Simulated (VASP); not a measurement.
These are PBE GGA with D3 dispersion (Becke-Johnson damping), VASP's PBE PAW potentials (set 64) (plane waves; VASP 6.6.1) values and carry that method's errors.

VASP input:

File KPOINTS:
```
Automatic
0
Gamma
 8 8 6
0 0 0
```

INCAR:
```
SYSTEM = PtTe2
PREC = Accurate
ENCUT = 480
EDIFF = 1E-6
NELM = 100
ALGO = Normal
LREAL = .FALSE.
LASPH = .TRUE.
ISMEAR = 1
SIGMA = 0.1
GGA = PE
IVDW = 12
LMAXMIX = 6
LWAVE = .FALSE.
LCHARG = .FALSE.
IBRION = 2
ISIF = 3
NSW = 60
EDIFFG = -0.02
```

**POSCAR**
```
PtTe2
1
    4.0430058533    -0.0000000000    -0.0000000000
   -2.0215029266     3.5013453959     0.0000000000
    0.0000000000    -0.0000000000     5.1290014455
Te Pt
2 1
Direct
  0.3333330000   0.6666670000   0.2655690889
  0.6666670000   0.3333330000   0.7344309111
  1.0000000000   0.0000000000   0.0000000000
```

POTCAR, in this order: Te Pt (PBE.64 set). Program: vasp_std.

Unless said otherwise, spin-orbit coupling is left out, though it shifts the bands of the heavy elements here.

Task: Predict the energy per atom (σ→0), dispersion energy, volume per atom, band gap (on the k-mesh).

Result: 
```
Property                                                     Value
------------------------  ----------------------------------------
energy per atom (σ→0)                               -5075 meV/atom
dispersion energy                                        -1.703 eV
band gap (on the k-mesh)  none (metal, semimetal or under 0.01 eV)
volume per atom                                      24.07 Å³/atom
```

OSZICAR:
```
...
DAV:   3    -0.135207257784E+02    0.72747E-06   -0.22042E-06   864   0.155E-02
   6 F= -.15223612E+02 E0= -.15223581E+02  d E =-.497194E-03
       N       E                     dE             d eps       ncg     rms          rms(c)
DAV:   1    -0.135204007882E+02    0.32572E-03   -0.47500E-04  1514   0.161E-01    0.163E-02
DAV:   2    -0.135203955225E+02    0.52657E-05   -0.31603E-05  1787   0.505E-02    0.887E-03
DAV:   3    -0.135203942737E+02    0.12488E-05   -0.33858E-06  1197   0.173E-02    0.444E-03
DAV:   4    -0.135203940071E+02    0.26659E-06   -0.14079E-06   757   0.814E-03
   7 F= -.15223644E+02 E0= -.15223606E+02  d E =-.321363E-04
```

The compound is PtTe2 in the 1T layered structure. This run relaxes it. Symmetry was kept, so distortions that lower it aren't found. The start is the result of an earlier pass.
